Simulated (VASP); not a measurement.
A convergence study with VASP on CdSe (zinc blende): one setting is varied, all else stays as given below, so the limit is that of these other settings. The cell's lengths are 1 % over those of the tabulated start and one atom is moved, so it is off equilibrium.

```yaml
crystal:
  lattice:
    - [0.00000, 3.05525, 3.05525]
    - [3.05525, 0.00000, 3.05525]
    - [3.05525, 3.05525, 0.00000]
  atoms:
    - { symbol: Cd, position: [0.00000, 0.00000, 0.00000] }
    - { symbol: Se, position: [0.24008, 0.25992, 0.25992] }
```

Method: PBE GGA, VASP's PBE PAW potentials (set 64) (plane waves; VASP). The tightest run used: 1000 eV cut-off, 8×8×8 Γ-centred mesh, Gaussian smearing of 0.050 eV, potentials Cd Se.

Gaps are read on the run's mesh, which can miss a band edge.

Problem. The settings run are ENCUT = 150; ENCUT = 200; ENCUT = 250; ENCUT = 300; ENCUT = 350; ENCUT = 400; ENCUT = 450; ENCUT = 500; ENCUT = 550; ENCUT = 600; ENCUT = 650; ENCUT = 700; ENCUT = 750; ENCUT = 800; ENCUT = 850; ENCUT = 1000. From which on does the pressure stay within 0.2 GPa of the tightest run?

Solution. From ENCUT = 450 on: it is off by 0.12 there and by no more than 0.2 in any finer run, while ENCUT = 400 is off by 0.38.
| setting | E (eV/atom) | pressure (GPa) | gap on the mesh (eV) | plane waves | difference judged (GPa) |
|---|---|---|---|---|---|
| ENCUT = 150 | 1.4746 | -229.55 | 0.385 | 259 | 231.97 |
| ENCUT = 200 | -2.3854 | -41.87 | 0.526 | 380 | 44.29 |
| ENCUT = 250 | -2.7231 | -2.24 | 0.554 | 531 | 4.66 |
| ENCUT = 300 | -2.7337 | 2.41 | 0.548 | 692 | 0.01 |
| ENCUT = 350 | -2.7335 | 2.06 | 0.551 | 877 | 0.36 |
| ENCUT = 400 | -2.7342 | 2.04 | 0.554 | 1056 | 0.38 |
| ENCUT = 450 | -2.7352 | 2.30 | 0.555 | 1254 | 0.12 |
| ENCUT = 500 | -2.7356 | 2.43 | 0.555 | 1459 | 0.01 |
| ENCUT = 550 | -2.7355 | 2.41 | 0.555 | 1700 | 0.01 |
| ENCUT = 600 | -2.7355 | 2.38 | 0.555 | 1924 | 0.04 |
| ENCUT = 650 | -2.7355 | 2.39 | 0.555 | 2180 | 0.03 |
| ENCUT = 700 | -2.7355 | 2.41 | 0.555 | 2421 | 0.01 |
| ENCUT = 750 | -2.7356 | 2.43 | 0.555 | 2698 | 0.01 |
| ENCUT = 800 | -2.7356 | 2.43 | 0.555 | 2954 | 0.01 |
| ENCUT = 850 | -2.7356 | 2.42 | 0.555 | 3250 | 0.00 |
| ENCUT = 1000 | -2.7355 | 2.42 | 0.555 | 4128 | 0.00 |

Left out are rungs that failed or repeat a setting and relaxations that didn't move; long series are thinned to 24 rows.

The compound is CdSe in the zinc blende structure, whereas wurtzite is the usual form. The cell was not relaxed at this level, it is distorted from the ideal structure.
